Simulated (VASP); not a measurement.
# A VASP study of YNiI (PBEsol): structure first, properties next, part 2 of 5

What structure does YNiI take at this level, and what are its properties? The cell is invented: other elements were put on sites of a known structure type. It may not be a known or stable phase.

VASP 6.6.1; PBEsol, spin-polarised from a ferromagnetic start (one magnetic atom a cell); plane waves and PAW (Y_sv, Ni, I); invented cell.

Still holding for the runs below: The k-mesh is coarse for a metal.

So far. Step 2 (Relaxing cell and atoms (PBEsol)): It ends with forces that vanish by symmetry and a pressure of 0.04 GPa.

**3. Second relaxation**

The basis stayed that of the start cell while the cell moved. A rerun from the cell reached resets it; the error of the finite cutoff stays. The mesh changes with the cell too.

The input, INCAR:

```
SYSTEM = YNiI
PREC = Accurate
ENCUT = 400
EDIFF = 1E-06
NELM = 100
ISMEAR = 0
SIGMA = 0.05
LREAL = .FALSE.
ALGO = Normal
GGA = PS
ISPIN = 2
MAGMOM = 0 1 0
LMAXMIX = 4
LORBIT = 11
LWAVE = .FALSE.
LCHARG = .FALSE.
IBRION = 2
NSW = 60
ISIF = 3
EDIFFG = -0.01
```

The input, POSCAR:

```
YNiI
1.0
    4.2780054948      0.0000000000      0.0000000000
   -2.1390027474      3.7048614379      0.0000000000
    0.0000000000      0.0000000000      3.8495835943
Y Ni I
1 1 1
Direct
    0.0000000000      0.0000000000      0.0000000000
    0.3333333300      0.6666666700      0.5000000000
    0.6666666700      0.3333333300      0.5000000000
```

The input, KPOINTS:

```
Automatic mesh
0
Gamma
6 6 6
0 0 0
```

Potentials, in the order of the species: Y_sv, Ni and I (PBE family, release 64).

Started as:

```console
mpirun -np 1 vasp_std
```

The log of the run:

```text
[banner, memory and clock lines left out]
running    1 mpi-ranks, on    1 nodes
 distrk:  each k-point on    1 cores,    1 groups
 distr:  one band on    1 cores,    1 groups

 POSCAR found type information on POSCAR Y NiI
 POSCAR found :  3 types and       3 ions
 [... a notice as in an earlier step ...]

 LDA part: xc-table for (Slater+PW92), standard interpolation
 POSCAR, INCAR and KPOINTS ok, starting setup
 FFT: planning ... GRIDC
 FFT: planning ... GRID_SOFT
 FFT: planning ... GRID
 WAVECAR not read
 entering main loop
       N       E                     dE             d eps       ncg     rms          rms(c)
DAV:   1     0.147880139621E+03    0.14788E+03   -0.11236E+04  2128   0.124E+03
DAV:   2    -0.668868841805E+01   -0.15457E+03   -0.15085E+03  2176   0.301E+02
DAV:   3    -0.161216563400E+02   -0.94330E+01   -0.92557E+01  2808   0.724E+01
DAV:   4    -0.165137982136E+02   -0.39214E+00   -0.39040E+00  3197   0.126E+01
DAV:   5    -0.165211792804E+02   -0.73811E-02   -0.73765E-02  2801   0.178E+00    0.290E+01
DAV:   6    -0.171426801923E+02   -0.62150E+00   -0.17371E+01  2596   0.473E+01    0.169E+01
DAV:   7    -0.165998215236E+02    0.54286E+00   -0.20151E+01  2819   0.585E+01    0.172E+01
DAV:   8    -0.158681402274E+02    0.73168E+00   -0.99705E+00  2832   0.313E+01    0.378E+00
DAV:   9    -0.158150208545E+02    0.53119E-01   -0.40675E-01  3050   0.703E+00    0.158E+00
DAV:  10    -0.158126084419E+02    0.24124E-02   -0.37150E-02  3238   0.142E+00    0.110E+00
DAV:  11    -0.158119452493E+02    0.66319E-03   -0.51762E-03  2822   0.528E-01    0.186E-01
DAV:  12    -0.158118469504E+02    0.98299E-04   -0.10983E-03  2868   0.361E-01    0.875E-02
DAV:  13    -0.158118182720E+02    0.28678E-04   -0.13023E-04  2775   0.721E-02    0.460E-02
DAV:  14    -0.158118146103E+02    0.36617E-05   -0.14508E-05  3346   0.265E-02    0.160E-02
DAV:  15    -0.158118139299E+02    0.68041E-06   -0.15736E-06  1467   0.109E-02
   1 F= -.15811814E+02 E0= -.15811482E+02  d E =-.158118E+02  mag=     0.0000
 curvature:   0.00 expect dE= 0.000E+00 dE for cont linesearch  0.000E+00
 trial: gam= 0.00000 g(F)=  0.324E-44 g(S)=  0.556E-03 ort = 0.000E+00 (trialstep = 0.100E+01)
 search vector abs. value=  0.556E-03
 bond charge predicted
       N       E                     dE             d eps       ncg     rms          rms(c)
DAV:   1    -0.158227808284E+02   -0.10966E-01   -0.15864E-01  2406   0.442E+00    0.108E+00
DAV:   2    -0.158618583227E+02   -0.39077E-01   -0.62169E-01  2811   0.860E+00    0.214E+00
DAV:   3    -0.158120418914E+02    0.49816E-01   -0.31834E-01  2733   0.647E+00    0.240E-01
DAV:   4    -0.158121289717E+02   -0.87080E-04   -0.12678E-02  3096   0.606E-01    0.294E-01
DAV:   5    -0.158119873678E+02    0.14160E-03   -0.88303E-04  2948   0.284E-01    0.217E-01
DAV:   6    -0.158119917803E+02   -0.44125E-05   -0.84449E-05  3064   0.606E-02    0.119E-01
DAV:   7    -0.158119646020E+02    0.27178E-04   -0.31033E-04  3579   0.177E-01    0.108E-02
DAV:   8    -0.158119673150E+02   -0.27131E-05   -0.14199E-05  2530   0.237E-02    0.129E-02
DAV:   9    -0.158119674838E+02   -0.16879E-06   -0.69016E-07  1648   0.498E-03
   2 F= -.15811967E+02 E0= -.15811641E+02  d E =-.153554E-03  mag=     0.0000
 trial-energy change:   -0.000154  1 .order   -0.000113   -0.000556    0.000329
 step:   0.6866(harm=  0.6282)  dis= 0.00000  next Energy=   -15.812018 (dE=-0.204E-03)
 bond charge predicted
       N       E                     dE             d eps       ncg     rms          rms(c)
DAV:   1    -0.158130772923E+02   -0.11100E-02   -0.15586E-02  2415   0.139E+00    0.335E-01
DAV:   2    -0.158168543559E+02   -0.37771E-02   -0.59725E-02  2800   0.264E+00    0.679E-01
DAV:   3    -0.158120426643E+02    0.48117E-02   -0.34076E-02  2762   0.202E+00    0.809E-02
DAV:   4    -0.158120264438E+02    0.16220E-04   -0.10822E-03  3062   0.192E-01    0.814E-02
DAV:   5    -0.158120186263E+02    0.78175E-05   -0.46717E-05  2747   0.543E-02    0.605E-02
DAV:   6    -0.158120167351E+02    0.18911E-05   -0.15603E-05  3220   0.298E-02    0.180E-02
DAV:   7    -0.158120157645E+02    0.97068E-06   -0.60752E-06  2096   0.241E-02
   3 F= -.15812016E+02 E0= -.15811688E+02  d E =-.201835E-03  mag=     0.0000
 curvature:  -0.31 expect dE=-0.350E-05 dE for cont linesearch -0.330E-05
 trial: gam= 0.00000 g(F)=  0.226E-43 g(S)=  0.114E-04 ort =-0.774E-04 (trialstep = 0.937E+00)
 search vector abs. value=  0.114E-04
 reached required accuracy - stopping structural energy minimisation
```

Run time: 2 min. Hardware: 1 MPI rank of AMD EPYC 7R43, shared host; peak memory 0.17 GiB.

From OUTCAR (step 3):

```text
  LATTYP: Found a hexagonal cell.
 ALAT       =     4.2780054948
 C/A-ratio  =     0.8998547568

The static configuration has the point symmetry D_3h.

 Found     28 irreducible k-points:

   k-points           NKPTS =     28   k-points in BZ     NKDIM =     28   number of bands    NBANDS=     19

   dimension x,y,z NGX =    28 NGY =   28 NGZ =   28
   dimension x,y,z NGXF=    56 NGYF=   56 NGZF=   56

   ENCUT  =  400.0 eV  29.40 Ry    5.42 a.u.   6.98  6.98  6.28*2*pi/ulx,y,z

   NELECT =      28.0000    total number of electrons

 E-fermi :   8.7363

 spin component 1
 k-point     1 :       0.0000    0.0000    0.0000
  band No.  band energies     occupation
    ...
     11       6.4267      1.00000
     12       6.7166      1.00000
     13       7.0317      1.00000
     14       7.0317      1.00000
     15       8.6905      0.90279
     16      10.6081      0.00000
     17      10.6081      0.00000
     18      10.6563      0.00000
     19      10.6563      0.00000

 k-point     2 :       0.1667    0.0000    0.0000
  band No.  band energies     occupation
    ...
     10       6.3787      1.00000
     11       6.5108      1.00000
     12       6.5114      1.00000
     13       6.8662      1.00000
     14       7.5296      1.00000
     15       8.9835      0.00000
     16       9.9126      0.00000
     17      10.4256      0.00000
     18      10.6671      0.00000
     19      11.0141      0.00000

 k-point     3 :       0.3333    0.0000    0.0000
  band No.  band energies     occupation
    ...
     10       6.1341      1.00000
     11       6.2861      1.00000
     12       6.4901      1.00000
     13       6.8250      1.00000
     14       7.7251      1.00000
     15       9.7228      0.00000
     16      10.5187      0.00000
     17      10.5823      0.00000
     18      10.6867      0.00000
     19      11.0111      0.00000

 k-point     4 :       0.5000    0.0000    0.0000
  band No.  band energies     occupation
    ...
     10       6.1829      1.00000
     11       6.2414      1.00000
     12       6.2897      1.00000
     13       7.0668      1.00000
     14       7.7215      1.00000
     15      10.4650      0.00000
     16      10.6241      0.00000
     17      10.6557      0.00000
     18      10.6955      0.00000
     19      10.8244      0.00000

  Total        0.0133685      0.0133685      0.0188047      0.0000000      0.0000000      0.0000000
  in kB        0.3522950      0.3522950      0.4955549      0.0000000      0.0000000      0.0000000
  external PRESSURE =       0.4000483 kB  Pullay stress =       0.0000000 kB

  energy-cutoff  :      400.00
  volume of cell :       60.80
      direct lattice vectors                 reciprocal lattice vectors
     4.272682882  0.000000000 -0.000000000     0.234044985  0.135125935  0.000000000
    -2.136341441  3.700251920 -0.000000000     0.000000000  0.270251870  0.000000000
     0.000000000  0.000000000  3.845508757     0.000000000  0.000000000  0.260043615

 POSITION                                       TOTAL-FORCE (eV/Angst)
 -----------------------------------------------------------------------------------
      0.00000      0.00000      0.00000         0.000000      0.000000     -0.000000
     -0.00000      2.46683      1.92275         0.000000     -0.000000      0.000000
      2.13634      1.23342      1.92275        -0.000000      0.000000     -0.000000
 -----------------------------------------------------------------------------------
    total drift:                               -0.000000      0.000000      0.000000

  FREE ENERGIE OF THE ION-ELECTRON SYSTEM (eV)
  ---------------------------------------------------
  free  energy   TOTEN  =       -15.8120157645 eV

  energy  without entropy=      -15.8113604052  energy(sigma->0) =      -15.81168808

 total charge
# of ion       s       p       d       f       tot
--------------------------------------------------
    1        2.171   6.256   1.117   0.042   9.585
    2        0.419   0.450   8.540   0.000   9.408
    3        1.485   2.679   0.205   0.000   4.370
--------------------------------------------------
tot          4.075   9.385   9.862   0.042  23.363

 magnetization (x)
# of ion       s       p       d       f       tot
--------------------------------------------------
    1        0.000   0.000  -0.000  -0.000  -0.000
    2        0.000   0.000   0.000   0.000   0.000
    3       -0.000  -0.000  -0.000   0.000  -0.000
--------------------------------------------------
tot          0.000   0.000   0.000  -0.000   0.000

[... 2 parts as in an earlier step ...]

[... 11 further parts left out ...]
```

CONTCAR:

```
YNiI
   1.00000000000000
     4.2726828823065217    0.0000000000000000   -0.0000000000000000
    -2.1363414411532609    3.7002519202591531   -0.0000000000000000
     0.0000000000000000    0.0000000000000000    3.8455087569789232
  Y               Ni              I
     1     1     1
Direct
     0.0000000000000000    0.0000000000000000    0.0000000000000000
     0.3333333300000021    0.6666666699999979    0.5000000000000000
     0.6666666699999979    0.3333333300000021    0.5000000000000000
```

Step by step:

| step | energy less that of the first step (eV) | largest force (eV/Å) | pressure (GPa) | volume (Å³) |
| --- | --- | --- | --- | --- |
| 1 | 0.0000 | 0.0000 | -0.28 | 61.01 |
| 2 | -0.0002 | 0.0000 | 0.17 | 60.70 |
| 3 | -0.0002 | 0.0000 | 0.04 | 60.80 |

```csv
"conventional cell, symmetrised",before,after,change
a (Å),4.278,4.273,-0.1 %
b (Å),4.278,4.273,-0.1 %
c (Å),3.850,3.846,-0.1 %
volume (Å³/atom),20.34,20.27,-0.4 %
```

Final coordinates:

```cif
data_structure
_symmetry_space_group_name_H-M 'P 1'
_symmetry_Int_Tables_number 1
_cell_length_a 4.2727
_cell_length_b 4.2727
_cell_length_c 3.8455
_cell_angle_alpha 90.000
_cell_angle_beta 90.000
_cell_angle_gamma 120.000
_cell_volume 60.80
loop_
_atom_site_label
_atom_site_type_symbol
_atom_site_fract_x
_atom_site_fract_y
_atom_site_fract_z
_atom_site_occupancy
Y1 Y 0.00000 0.00000 0.00000 1
Ni2 Ni 0.33333 0.66667 0.50000 1
I3 I 0.66667 0.33333 0.50000 1
```

Numbers from this step:

- irreducible k-points: 28
- free energy (TOTEN): -15.81 eV
- energy at zero smearing: -15.81 eV
- Fermi energy: 8.736 eV
- pressure: 0.04000 GPa
- SCF cycles over all ionic steps: 31

It ends with forces that vanish by symmetry and a pressure of 0.04 GPa.

**4. Single point with fields (PBEsol)**

The relaxed cell gets a fresh self-consistent run, on a basis set for its own volume, to fix the density and to check the remaining stress.

Changes to INCAR since step 3:

```diff
@@ -15,6 +15,5 @@
 LWAVE = .FALSE.
-LCHARG = .FALSE.
-IBRION = 2
-NSW = 60
-ISIF = 3
-EDIFFG = -0.01
+LCHARG = .TRUE.
+ISIF = 2
+LELF = .TRUE.
+LVHAR = .TRUE.
```

The input, POSCAR:

```
YNiI
1.0
    4.2726828823      0.0000000000      0.0000000000
   -2.1363414412      3.7002519203      0.0000000000
    0.0000000000      0.0000000000      3.8455087570
Y Ni I
1 1 1
Direct
    0.0000000000      0.0000000000      0.0000000000
    0.3333333300      0.6666666700      0.5000000000
    0.6666666700      0.3333333300      0.5000000000
```

KPOINTS is that of step 3.

Started as:

```console
mpirun -np 1 vasp_std
```

The log of the run:

```text
[... set-up lines as in an earlier step ...]
 entering main loop
       N       E                     dE             d eps       ncg     rms          rms(c)
DAV:   1     0.147194534688E+03    0.14719E+03   -0.11249E+04  2128   0.124E+03
DAV:   2    -0.666247114404E+01   -0.15386E+03   -0.14964E+03  2167   0.297E+02
DAV:   3    -0.161223237004E+02   -0.94599E+01   -0.92843E+01  2791   0.732E+01
DAV:   4    -0.165134423062E+02   -0.39112E+00   -0.38919E+00  3204   0.125E+01
DAV:   5    -0.165217996495E+02   -0.83573E-02   -0.83501E-02  2779   0.184E+00    0.291E+01
DAV:   6    -0.171530250878E+02   -0.63123E+00   -0.17500E+01  2592   0.476E+01    0.170E+01
DAV:   7    -0.165940515985E+02    0.55897E+00   -0.20138E+01  2802   0.588E+01    0.172E+01
DAV:   8    -0.158667744633E+02    0.72728E+00   -0.98887E+00  2809   0.312E+01    0.380E+00
DAV:   9    -0.158153098410E+02    0.51465E-01   -0.39415E-01  3077   0.691E+00    0.161E+00
DAV:  10    -0.158126404568E+02    0.26694E-02   -0.37536E-02  3229   0.146E+00    0.112E+00
DAV:  11    -0.158119641644E+02    0.67629E-03   -0.53549E-03  2839   0.537E-01    0.192E-01
DAV:  12    -0.158118618052E+02    0.10236E-03   -0.10662E-03  2988   0.355E-01    0.904E-02
DAV:  13    -0.158118341738E+02    0.27631E-04   -0.11174E-04  2699   0.623E-02    0.471E-02
DAV:  14    -0.158118298984E+02    0.42754E-05   -0.16485E-05  3366   0.292E-02    0.163E-02
DAV:  15    -0.158118291946E+02    0.70378E-06   -0.21980E-06  1584   0.139E-02
   1 F= -.15811829E+02 E0= -.15811502E+02  d E =-.655071E-03  mag=     0.0000
```

The job ended after 55 s (1 MPI rank; peak memory 0.17 GiB).

From OUTCAR (step 4):

```text
  LATTYP: Found a hexagonal cell.
 ALAT       =     4.2726828823
 C/A-ratio  =     0.9000220384

The static configuration has the point symmetry D_3h.

 Found     28 irreducible k-points:

   ENCUT  =  400.0 eV  29.40 Ry    5.42 a.u.   6.97  6.97  6.27*2*pi/ulx,y,z

   NELECT =      28.0000    total number of electrons

 E-fermi :   8.7364

 spin component 1
 k-point     1 :       0.0000    0.0000    0.0000
  band No.  band energies     occupation
    ...
     11       6.4269      1.00000
     12       6.7165      1.00000
     13       7.0319      1.00000
     14       7.0319      1.00000
     15       8.6906      0.90278
     16      10.6082      0.00000
     17      10.6082      0.00000
     18      10.6563      0.00000
     19      10.6563      0.00000

 k-point     2 :       0.1667    0.0000    0.0000
  band No.  band energies     occupation
    ...
     10       6.3790      1.00000
     11       6.5110      1.00000
     12       6.5116      1.00000
     13       6.8663      1.00000
     14       7.5296      1.00000
     15       8.9835      0.00000
     16       9.9126      0.00000
     17      10.4256      0.00000
     18      10.6671      0.00000
     19      11.0141      0.00000

 k-point     3 :       0.3333    0.0000    0.0000
  band No.  band energies     occupation
    ...
     10       6.1344      1.00000
     11       6.2864      1.00000
     12       6.4904      1.00000
     13       6.8252      1.00000
     14       7.7251      1.00000
     15       9.7229      0.00000
     16      10.5186      0.00000
     17      10.5823      0.00000
     18      10.6867      0.00000
     19      11.0111      0.00000

 k-point     4 :       0.5000    0.0000    0.0000
  band No.  band energies     occupation
    ...
     10       6.1832      1.00000
     11       6.2417      1.00000
     12       6.2899      1.00000
     13       7.0671      1.00000
     14       7.7216      1.00000
     15      10.4649      0.00000
     16      10.6241      0.00000
     17      10.6556      0.00000
     18      10.6956      0.00000
     19      10.8244      0.00000

  Total        0.0066959      0.0066959      0.0115067     -0.0000000      0.0000000      0.0000000
  in kB        0.1764543      0.1764543      0.3032315     -0.0000000      0.0000000      0.0000000
  external PRESSURE =       0.2187134 kB  Pullay stress =       0.0000000 kB

  energy-cutoff  :      400.00
  volume of cell :       60.80
      direct lattice vectors                 reciprocal lattice vectors
     4.272682882  0.000000000  0.000000000     0.234044985  0.135125935  0.000000000
    -2.136341441  3.700251920  0.000000000     0.000000000  0.270251870  0.000000000
     0.000000000  0.000000000  3.845508757     0.000000000  0.000000000  0.260043615

 POSITION                                       TOTAL-FORCE (eV/Angst)
 -----------------------------------------------------------------------------------
      0.00000      0.00000      0.00000        -0.000000      0.000000      0.000000
     -0.00000      2.46683      1.92275         0.000000      0.000000      0.000000
      2.13634      1.23342      1.92275        -0.000000      0.000000      0.000000
 -----------------------------------------------------------------------------------
    total drift:                               -0.000000      0.000000      0.000000

  FREE ENERGIE OF THE ION-ELECTRON SYSTEM (eV)
  ---------------------------------------------------
  free  energy   TOTEN  =       -15.8118291946 eV

  energy  without entropy=      -15.8111741239  energy(sigma->0) =      -15.81150166

 total charge
# of ion       s       p       d       f       tot
--------------------------------------------------
    1        2.171   6.256   1.117   0.042   9.585
    2        0.419   0.450   8.540   0.000   9.408
    3        1.485   2.679   0.205   0.000   4.370
--------------------------------------------------
tot          4.075   9.385   9.861   0.042  23.363

 magnetization (x)
# of ion       s       p       d       f       tot
--------------------------------------------------
    1        0.000   0.000   0.000   0.000   0.000
    2       -0.000  -0.000  -0.000   0.000  -0.000
    3       -0.000  -0.000   0.000   0.000  -0.000
--------------------------------------------------
tot         -0.000  -0.000   0.000   0.000  -0.000

[... 5 parts as in an earlier step ...]

[... 9 further parts left out ...]
```

With spin, VASP writes an ELF for each channel.

This step gave:

| Property | Result |
| --- | --- |
| SCF cycles | 15 |
| pressure | 0.02187 GPa |

Valence electrons inside each PAW sphere by angular momentum. Sphere charges, by row:

```
atom  s (e)  p (e)  d (e)  f (e)  tot (e)
  Y1  2.171  6.256  1.117  0.042    9.585
 Ni2  0.419   0.45   8.54      0    9.408
  I3  1.485  2.679  0.205      0     4.37
```

ELF of up spins in the ab plane at fractional z = 0.500, with atoms of Ni and I within 0.2 Å of it. It is the smooth field of the valence electrons, not physical close to the nuclei.

Ten even steps from '0' (0.00) to '9' (0.81), each cell a mean:
```
33333333333332
33332212233332
33321001233333
43210001234555
42100002357877
52100013689998
52100126999999
52222369988999
53223589867998
43335899767997
33346899889985
33346899999854
22346899997533
22345677765332
```
Columns run along a (4.3 Å), rows up along b (4.3 Å). Atoms in or near the plane, at fractional coordinates: Ni at (0.33, 0.67), I at (0.67, 0.33).

Valence density in the ab plane at fractional z = 0.500, with atoms of Ni and I within 0.2 Å of it. It is the smooth field of the valence electrons, not physical close to the nuclei.

Ten steps, logarithmic in the rise over the least value, from '0' (0 e/Å³) to '9' (12 e/Å³), each cell a mean:
```
33334444443333
33344555433333
33446876433333
34479986443333
44589985444444
44689864444444
44677644444444
44444444443444
44444444412444
33334444203444
33334444334443
33334444444433
33334444444333
33333444443333
```
Columns run along a (4.3 Å), rows up along b (4.3 Å). Atoms in or near the plane, at fractional coordinates: Ni at (0.33, 0.67), I at (0.67, 0.33).

ELF of down spins in the ab plane at fractional z = 0.500, with atoms of Ni and I within 0.2 Å of it. It is the smooth field of the valence electrons, not physical close to the nuclei.

Ten even steps from '_' (0.00) to '@' (0.81), each cell a mean:
```
--------------------------::
--------::::..::::--------::
------::..____..::----------
==--::..______..::--==++++++
==::..________::--++##%%####
++::..______..--**%%@@@@@@%%
++::..____..::**@@@@@@@@@@@@
++::::::::--**@@@@%%%%@@@@@@
++--::::--++%%@@%%**##@@@@%%
==------++%%@@@@##**##@@@@##
------==**%%@@@@%%%%@@@@%%++
------==**%%@@@@@@@@@@%%++==
::::--==**%%@@@@@@@@##++----
::::--==++**######**++----::
```
Columns run along a (4.3 Å), rows up along b (4.3 Å). Atoms in or near the plane, at fractional coordinates: Ni at (0.33, 0.67), I at (0.67, 0.33).

In this run the pressure is 0.02 GPa, small enough to go on.

[end of part 2 of 5]

[Lines on the potential files, build, host, timing and source positions are cut from VASP's logs without a mark.]

[Logs are printed without paths, hosts, clocks, repeated set-up lines and the standing remarks that a program may print on its own settings, such as how far it seeks lower states.]

[Hosts, paths, dates, database ids (printed as entryN), source tags and the programs' standing remarks are cut or masked in the printed files.]

[A measured line is paired with the nearest computed mode of its activity, which favours agreement.]

[In band tables of VASP the shares of atoms and orbitals are scaled to a sum of 1 inside the atoms' spheres.]
